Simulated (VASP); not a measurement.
These are revPBE GGA, VASP's PBE PAW potentials (set 64) (plane waves; VASP) values and carry that method's errors. For the first row: Run with 520 eV cut-off, 4×4×4 Γ-centred mesh, Gaussian smearing of 0.050 eV, potentials Cs_sv Pb_d Br.

| system | energy (eV/atom) |
|---|---|
| CsPbBr3 (cubic perovskite) | -2.9869 |
| Cs atom | -0.1606 |
| Pb atom | -0.6840 |
| Br atom | -0.3008 |

Atoms are spin-polarised in a large box without symmetry, with the spin fixed by Hund's rule, and may not be in the lowest state of each functional; no zero-point energy is added.  Spin-orbit coupling is left out, which shifts such energies by up to tenths of an eV for the heavy elements here.

Question: What is the cohesive energy per atom of CsPbBr3?

Answer: The references average (1×(-0.1606) + 1×(-0.6840) + 3×(-0.3008))/5 = -0.3494 eV, so the cohesive energy is -0.3494 − (-2.9869) = 2.637 eV/atom.
